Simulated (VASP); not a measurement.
# AlN in VASP: settings compared

Aim: see how the results for AlN move with the level of theory and the settings. Levels: HSE06, PBE0. Tasks: single point.

Program: VASP 6.6.1. These are calculated values, not measurements. Logs are shortened: lines on timing, memory, paths and dates and some standing lists are left out, and cuts for length are marked.

### Step 1. The cell of the first run

The cell holds a slab with vacuum, 2 atoms: a = 3.126 Å, b = 3.126 Å, c = 23.200 Å, α = 90.00°, β = 90.00°, γ = 120.00°.

### Step 2. Single point, HSE06

The input, POSCAR:

```
AlN
1.0
    3.1264613863      0.0000000000      0.0000000000
   -1.5632306931      2.7075949845      0.0000000000
    0.0000000000      0.0000000000     23.2000000000
Al N
1 1
Direct
    0.3333333333      0.6666666667      0.5000000517
    0.6666666667      0.3333333333      0.4999999483
```

The input, INCAR.step1:

```
SYSTEM = AlN
PREC     = Accurate       ! precision mode
ENCUT    = 520            ! plane-wave cutoff, eV
EDIFF    = 1E-5           ! SCF threshold, eV
ISMEAR   = 0              ! smearing method
SIGMA    = 0.01           ! smearing width, eV
LREAL    = .FALSE.        ! projectors in reciprocal space
LASPH    = .TRUE.         ! aspherical terms in the spheres
NELM     = 80             ! most SCF steps
ALGO     = Normal         ! electronic algorithm
ISIF     = 2              ! what is computed and relaxed
LWAVE    = .TRUE.         ! write WAVECAR
LDIPOL   = .TRUE.       
IDIPOL   = 3            
DIPOL    = 0.5 0.5 0.500
NBANDS   = 11             ! bands
GGA      = PE             ! functional
LUSENCCL = .FALSE.
```

The input, INCAR.step2:

```
SYSTEM = AlN
PREC     = Accurate       ! precision mode
ENCUT    = 520            ! plane-wave cutoff, eV
EDIFF    = 1E-6           ! SCF threshold, eV
ISMEAR   = 0              ! smearing method
SIGMA    = 0.01           ! smearing width, eV
LREAL    = .FALSE.        ! projectors in reciprocal space
LASPH    = .TRUE.         ! aspherical terms in the spheres
NELM     = 80             ! most SCF steps
ALGO     = Normal         ! electronic algorithm
ISIF     = 2              ! what is computed and relaxed
LWAVE    = .FALSE.        ! write WAVECAR
LCHARG   = .TRUE.         ! write CHGCAR
LDIPOL   = .TRUE.       
IDIPOL   = 3            
DIPOL    = 0.5 0.5 0.500
GGA      = PE             ! functional
LHFCALC  = .TRUE.         ! exact exchange
HFSCREEN = 0.2079         ! screening, 1/A
PRECFOCK = Normal       
LELF     = .TRUE.         ! ELF
LVHAR    = .TRUE.       
LVACPOTAV= .TRUE.       
NBANDS   = 11             ! bands
ISTART   = 1            
LUSENCCL = .FALSE.
```

The input, KPOINTS:

```
Automatic mesh
0
G
  6 6 1
  0 0 0
```

Potentials or basis: VASP PAW PBE potentials, release 64 (Al, N).

Launch:

```sh
$ cat potpaw_PBE.64/Al/POTCAR potpaw_PBE.64/N/POTCAR > POTCAR
$ cp INCAR.step1 INCAR
$ mpirun -np 1 vasp_std > vasp.out
$ cp INCAR.step2 INCAR
$ mpirun -np 1 vasp_std > vasp.out
```

OUTCAR:

```text
SYSTEM = AlN
   PREC = Accurate
   ENCUT = 520
   EDIFF = 1E-6
   ISMEAR = 0
   LREAL = .FALSE.
   LASPH = .TRUE.
   NELM = 80
   ISIF = 2
   GGA = PE
   LHFCALC = .TRUE.
   HFSCREEN = 0.2079
   PRECFOCK = Normal
   ISTART = 1

 ion  position               nearest neighbor table
   1  0.333  0.667  0.500-   2 1.81   2 1.81   2 1.81
   2  0.667  0.333  0.500-   1 1.81   1 1.81   1 1.81

  LATTYP: Found a hexagonal cell.
 ALAT       =     3.1264613863
 C/A-ratio  =     7.4205298366

  Lattice vectors:

 A1 = (   3.1264613863,   0.0000000000,   0.0000000000)
 A2 = (  -1.5632306931,   2.7075949845,   0.0000000000)
 A3 = (   0.0000000000,   0.0000000000,  23.2000000000)

Analysis of symmetry for initial positions (statically):
=====================================================================
 Subroutine PRICEL returns:
 Original cell was already a primitive cell.

 Routine SETGRP: Setting up the symmetry group for a
 hexagonal supercell.

 Subroutine GETGRP returns: Found 12 space group operations
 (whereof 12 operations were pure point group operations)
 out of a pool of 24 trial point group operations.

The static configuration has the point symmetry D_3h.

Analysis of symmetry for dynamics (positions and initial velocities):
=====================================================================
 Subroutine PRICEL returns:
 Original cell was already a primitive cell.

 Routine SETGRP: Setting up the symmetry group for a
 hexagonal supercell.

 Subroutine GETGRP returns: Found 12 space group operations
 (whereof 12 operations were pure point group operations)
 out of a pool of 24 trial point group operations.

The dynamic configuration has the point symmetry D_3h.

 Subroutine INISYM returns: Found 12 space group operations
 (whereof 12 operations are pure point group operations),
 and found     1 'primitive' translations

----------------------------------------------------------------------------------------

                                     Primitive cell

  volume of cell :     196.3924

  direct lattice vectors                    reciprocal lattice vectors
     3.126461386  0.000000000  0.000000000     0.319850424  0.184665728 -0.000000000
    -1.563230693  2.707594985  0.000000000     0.000000000  0.369331457  0.000000000
     0.000000000  0.000000000 23.200000000     0.000000000 -0.000000000  0.043103448

  length of vectors
     3.126461386  3.126461386 23.200000000     0.369331457  0.369331457  0.043103448

  position of ions in fractional coordinates (direct lattice)
     0.333333333  0.666666667  0.500000052
     0.666666667  0.333333333  0.499999948

  ion indices of the primitive-cell ions
   primitive index   ion index
                 1           1
                 2           2

----------------------------------------------------------------------------------------

 KPOINTS: Automatic mesh

Automatic generation of k-mesh.
 Grid dimensions read from file:
 generate k-points for:    6    6    1

 Generating k-lattice:

  Cartesian coordinates                     Fractional coordinates (reciprocal lattice)
     0.053308404  0.030777621 -0.000000000     0.166666667 -0.000000000  0.000000000
     0.000000000  0.061555243  0.000000000     0.000000000  0.166666667  0.000000000
     0.000000000 -0.000000000  0.043103448     0.000000000  0.000000000  1.000000000

  Length of vectors
     0.061555243  0.061555243  0.043103448

  Shift w.r.t. Gamma in fractional coordinates (k-lattice)
     0.000000000  0.000000000  0.000000000

 Subroutine IBZKPT returns following result:
 ===========================================

 Found      7 irreducible k-points:

 Following reciprocal coordinates:
            Coordinates               Weight
  0.000000  0.000000  0.000000      1.000000
  0.166667  0.000000  0.000000      6.000000
  0.333333  0.000000  0.000000      6.000000
  0.500000  0.000000  0.000000      3.000000
  0.166667  0.166667  0.000000      6.000000
  0.333333  0.166667  0.000000     12.000000
  0.333333  0.333333  0.000000      2.000000
   k-points           NKPTS =      7   k-points in BZ     NKDIM =     36   number of bands    NBANDS=     11
   number of dos      NEDOS =    301   number of ions     NIONS =      2
   total plane-waves  NPLWV = 103680
   dimension x,y,z NGX =    24 NGY =   24 NGZ =  180
   dimension x,y,z NGXF=    48 NGYF=   48 NGZF=  360
   ions per type =               1   1
   NGX,Y,Z   is equivalent  to a cutoff of  12.76, 12.76, 12.90 a.u.
   NGXF,Y,Z  is equivalent  to a cutoff of  25.52, 25.52, 25.80 a.u.
 SYSTEM =  AlN
   PREC   = accura    normal or accurate (medium, high low for compatibility)
   ISTART =      1    job   : 0-new  1-cont  2-samecut
   ICHARG =      0    charge: 1-file 2-atom 10-const
   ISPIN  =      1    spin polarized calculation?
   LNONCOLLINEAR =      F non collinear calculations
   LSORBIT =      F    spin-orbit coupling
   LASPH  =      T    aspherical Exc in radial PAW
   ENCUT  =  520.0 eV  38.22 Ry    6.18 a.u.   5.81  5.81 43.14*2*pi/ulx,y,z
   NELM   =     80;   NELMIN=  2; NELMDL=  0     # of ELM steps
   EDIFF  = 0.1E-05   stopping-criterion for ELM
   LREAL  =      F    real-space projection
   EDIFFG = 0.1E-04   stopping-criterion for IOM
   NSW    =      0    number of steps for IOM
   IBRION =     -1    ionic relax: 0-MD 1-quasi-New 2-CG
   NFREE  =      0    steps in history (QN), initial steepest desc. (CG)
   ISIF   =      2    stress and relaxation
   ISYM   =      3    0-nonsym 1-usesym 2-fastsym
   POTIM  = 0.5000    time-step for ionic-motion
   TEBEG  =    0.0;   TEEND  =   0.0 temperature during run
   PSTRESS=    0.0 pullay stress
   NELECT =       8.0000    total number of electrons
   NUPDOWN=      -1.0000    fix difference up-down
   EMIN   =  10.00;   EMAX   =-10.00  energy-range for DOS
   EFERMI =   0.00;   METHOD = LEGACY
   ISMEAR =     0;   SIGMA  =   0.01  broadening in eV -4-tet -1-fermi 0-gaus
   EFERMI_NEDOS =   21; number of points for ismear=-14 and -15
   IALGO  =     38    algorithm
   IMIX   =      1    mixing-type and parameters
     AMIX     =   0.40;   BMIX     =  1.00
     AMIX_MAG =   1.60;   BMIX_MAG =  1.00
  volume/ion in A,a.u.               =      98.20       662.66
  Fermi-wavevector in a.u.,A,eV,Ry     =   0.563287  1.064459  4.317027  0.317293
  Thomas-Fermi vector in A             =   1.600364
   LORBIT       =      0    0 simple, 1 ext, 2 COOP (PROOUT), +10 PAW based schemes
   GGA     = PE    functional components
   LHFCALC =     T    Hartree Fock is set to
   PRECFOCK=normal    Normal, Fast or Accurate (Low or Medium for compatibility)
   ENCUT4O =  -1.0   cutoff for four orbital integrals eV
   NKREDX  =     1    reduce k-point grid by
   NKREDY  =     1    reduce k-point grid by
   NKREDZ  =     1    reduce k-point grid by
   AEXX    =    0.2500 exact exchange contribution
   HFSCREEN=    0.2079 screening length (either q_TF or 0.3 A-1)
   HFSCREENC=   0.2079 screening length for correlation (either q_TF or 0.3 A-1)
   ENCUTFOCK=  -1.0 apply spherical cutoff to Coloumb kernel
   IVDW    =     0    specifies the selected vdW correction
   LEPSILON=     F    determine dielectric tensor
   LRPA    =     F    only Hartree local field effects (RPA)
 non-spin polarized calculation
 Gauss-broadening in eV      SIGMA  =   0.01
  energy-cutoff  :      520.00
  volume of cell :      196.39
 maximum number of plane-waves:      5300
 NGX is ok and might be reduce to    24
  NGX = 18; NGY = 18; NGZ =140

 number of electron       7.9999999 magnetization

 dipolmoment           0.000000      0.000000     -0.000003 electrons x Angstroem

 Free energy of the ion-electron system (eV)
  ---------------------------------------------------
  ext. energy  EPLUGINS =         0.00000000
  ---------------------------------------------------
  free energy    TOTEN  =       -16.32856661 eV

  energy without entropy =      -16.32856661  energy(sigma->0) =      -16.32856661

 E-fermi :  -4.7941     XC(G=0):  -1.7241

 val. band max:       -4.8973207896   @ k =   0.3333   0.3333   0.0000
 cond. band min:      -0.8817214850   @ k =   0.0000   0.0000   0.0000
 fundamental gap:      4.0155993046
 Fermi energy:        -4.7941348074

 k-point     1 :       0.0000    0.0000    0.0000
  band No.  band energies     occupation
      1     -20.0172      2.00000
      2      -7.3169      2.00000
      3      -5.7058      2.00000
      4      -5.7058      2.00000
      5      -0.8817      0.00000
      6       0.7389      0.00000
      7       0.9759      0.00000
      8       1.6420      0.00000
      9       1.6652      0.00000
     10       2.9483      0.00000
     11       3.1022      0.00000

 k-point     2 :       0.1667    0.0000    0.0000
  band No.  band energies     occupation
      1     -19.7082      2.00000
      2      -7.0485      2.00000
      3      -6.9122      2.00000
      4      -5.9333      2.00000
      5      -0.0436      0.00000
      6       1.2304      0.00000
      7       1.5629      0.00000
      8       2.1596      0.00000
      9       2.2754      0.00000
     10       3.5036      0.00000
     11       3.6202      0.00000

 k-point     3 :       0.3333    0.0000    0.0000
  band No.  band energies     occupation
      1     -18.9815      2.00000
      2      -9.1816      2.00000
      3      -6.3443      2.00000
      4      -5.8998      2.00000
      5       1.5976      0.00000
      6       2.0471      0.00000
      7       3.2511      0.00000
      8       3.4673      0.00000
      9       3.8449      0.00000
     10       4.4704      0.00000
     11       4.7368      0.00000

 k-point     4 :       0.5000    0.0000    0.0000
  band No.  band energies     occupation
      1     -18.5358      2.00000
      2     -10.1759      2.00000
      3      -6.5317      2.00000
      4      -5.2125      2.00000
      5       1.6359      0.00000
      6       2.5972      0.00000
      7       4.6661      0.00000
      8       5.5906      0.00000
      9       5.8051      0.00000
     10       6.1319      0.00000
     11       6.1716      0.00000

 k-point     5 :       0.1667    0.1667    0.0000
  band No.  band energies     occupation
      1     -19.1835      2.00000
      2      -8.4486      2.00000
      3      -6.6029      2.00000
      4      -6.1931      2.00000
      5       1.2175      0.00000
      6       1.9822      0.00000
      7       2.7115      0.00000
      8       3.0577      0.00000
      9       3.4499      0.00000
     10       4.1681      0.00000
     11       4.8240      0.00000

 k-point     6 :       0.3333    0.1667    0.0000
  band No.  band energies     occupation
      1     -18.5546      2.00000
      2      -9.6657      2.00000
      3      -7.3785      2.00000
      4      -5.2532      2.00000
      5       2.0575      0.00000
      6       3.1375      0.00000
      7       4.8170      0.00000
      8       4.9337      0.00000
      9       5.0963      0.00000
     10       5.7288      0.00000
     11       5.7630      0.00000

 k-point     7 :       0.3333    0.3333    0.0000
  band No.  band energies     occupation
      1     -18.3298      2.00000
      2      -9.0875      2.00000
      3      -8.8477      2.00000
      4      -4.8973      2.00000
      5       2.4264      0.00000
      6       4.6133      0.00000
      7       4.6656      0.00000
      8       5.6884      0.00000
      9       6.7820      0.00000
     10       7.4354      0.00000
     11       7.7325      0.00000

------------------------ aborting loop because EDIFF is reached ----------------------------------------

  FORCE on cell =-STRESS in cart. coord.  units (eV):
  Direction    XX          YY          ZZ          XY          YZ          ZX
  --------------------------------------------------------------------------------------
  -------------------------------------------------------------------------------------
  Total       -0.9353713     -0.9353713      0.0130439     -0.0000000      0.0000000      0.0000000
  in kB       -7.6307967     -7.6307967      0.1064127     -0.0000000      0.0000000      0.0000000
  external PRESSURE =      -5.0517269 kB  Pullay stress =       0.0000000 kB

 VOLUME and BASIS-vectors are now :
 -----------------------------------------------------------------------------
  energy-cutoff  :      520.00
  volume of cell :      196.39
      direct lattice vectors                 reciprocal lattice vectors
     3.126461386  0.000000000  0.000000000     0.319850424  0.184665728 -0.000000000
    -1.563230693  2.707594985  0.000000000     0.000000000  0.369331457  0.000000000
     0.000000000  0.000000000 23.200000000     0.000000000 -0.000000000  0.043103448

 POSITION                                       TOTAL-FORCE (eV/Angst)
 -----------------------------------------------------------------------------------
     -0.00000      1.80506     11.60000        -0.000000      0.000000      0.000000
      1.56323      0.90253     11.60000         0.000000      0.000000      0.000000
 -----------------------------------------------------------------------------------
    total drift:                               -0.000001      0.000000      0.000350

  FREE ENERGIE OF THE ION-ELECTRON SYSTEM (eV)
  ---------------------------------------------------
  free  energy   TOTEN  =       -16.3285666124 eV

  energy  without entropy=      -16.3285666124  energy(sigma->0) =      -16.32856661

 vacuum level on the upper side and lower side of the slab         1.205         1.205
```

Wall time 2.8 min (1 × NVIDIA H100 80GB with 1 thread of AMD EPYC 7R13 (Zen 3), shared host); peak memory 1.3 GiB.

Results:

- Free energy: -16.3286 eV
- Band gap on the k mesh: 4.02 eV, indirect (least direct gap 4.82 eV)

Levels at points of the mesh, in eV from the valence-band top:
| k point | band 1 | band 2 | band 3 | band 4 | band 5 | band 6 | band 7 | band 8 | band 9 |
| --- | --- | --- | --- | --- | --- | --- | --- | --- | --- |
| (0.00, 0.00, 0.00) | -15.12 | -2.42 | -0.81 | -0.81 | 4.02 | 5.64 | 5.87 | 6.54 | 6.56 |
| (0.50, 0.00, 0.00) | -13.64 | -5.28 | -1.63 | -0.32 | 6.53 | 7.49 | 9.56 | 10.49 | 10.70 |

Caveat: the PAW data sets were made with another functional, which shifts forces and pressure a little.

### Step 3. Single point, PBE0

POSCAR is that of step 2.

The input, INCAR.step1:

```
PREC = Accurate
ENCUT = 520
EDIFF = 1E-5
ISMEAR = 0
SIGMA = 0.01
LREAL = False
LASPH = True
NELM = 100
ALGO = Normal
ISIF = 2
LWAVE = True
LCHARG = False
LDIPOL = True
IDIPOL = 3
DIPOL = 0.5 0.5 0.500
NBANDS = 11
GGA = PE
LUSENCCL = False
```

The input, INCAR.step2:

```
PREC = Accurate
ENCUT = 520
EDIFF = 1E-6
ISMEAR = 0
SIGMA = 0.01
LREAL = False
LASPH = True
NELM = 100
ALGO = Normal
ISIF = 2
LWAVE = False
LCHARG = False
LDIPOL = True
IDIPOL = 3
DIPOL = 0.5 0.5 0.500
GGA = PE
LHFCALC = True
AEXX = 0.25
PRECFOCK = Normal
NBANDS = 11
ISTART = 1
LUSENCCL = False
```

The input, KPOINTS:

```
Automatic mesh
0
Gamma
  6 6 1
```

Potentials or basis: VASP PAW PBE potentials, release 64 (Al, N).

Launch:

```sh
$ cat potpaw_PBE.64/Al/POTCAR potpaw_PBE.64/N/POTCAR > POTCAR
$ cp INCAR.step1 INCAR
$ mpirun -np 1 vasp_std > vasp.out
$ cp INCAR.step2 INCAR
$ mpirun -np 1 vasp_std > vasp.out
```

Wall time 2.6 min (1 × NVIDIA H100 80GB with 1 thread of AMD EPYC 7R13 (Zen 3), shared host); peak memory 1.3 GiB.

Results (log left out):

```
Free energy            : -17.2473 eV
Band gap on the k mesh : 4.75 eV, indirect (least direct gap 5.56 eV)
```

Levels at points of the mesh, in eV from the valence-band top:
| k point | band 2 | band 3 | band 4 | band 5 | band 6 | band 7 |
| --- | --- | --- | --- | --- | --- | --- |
| (0.00, 0.00, 0.00) | -2.44 | -0.81 | -0.81 | 4.75 | 6.25 | 6.37 |
| (0.50, 0.00, 0.00) | -5.30 | -1.64 | -0.32 | 7.29 | 8.27 | 10.31 |

Caveat: the PAW data sets were made with another functional, which shifts forces and pressure a little.
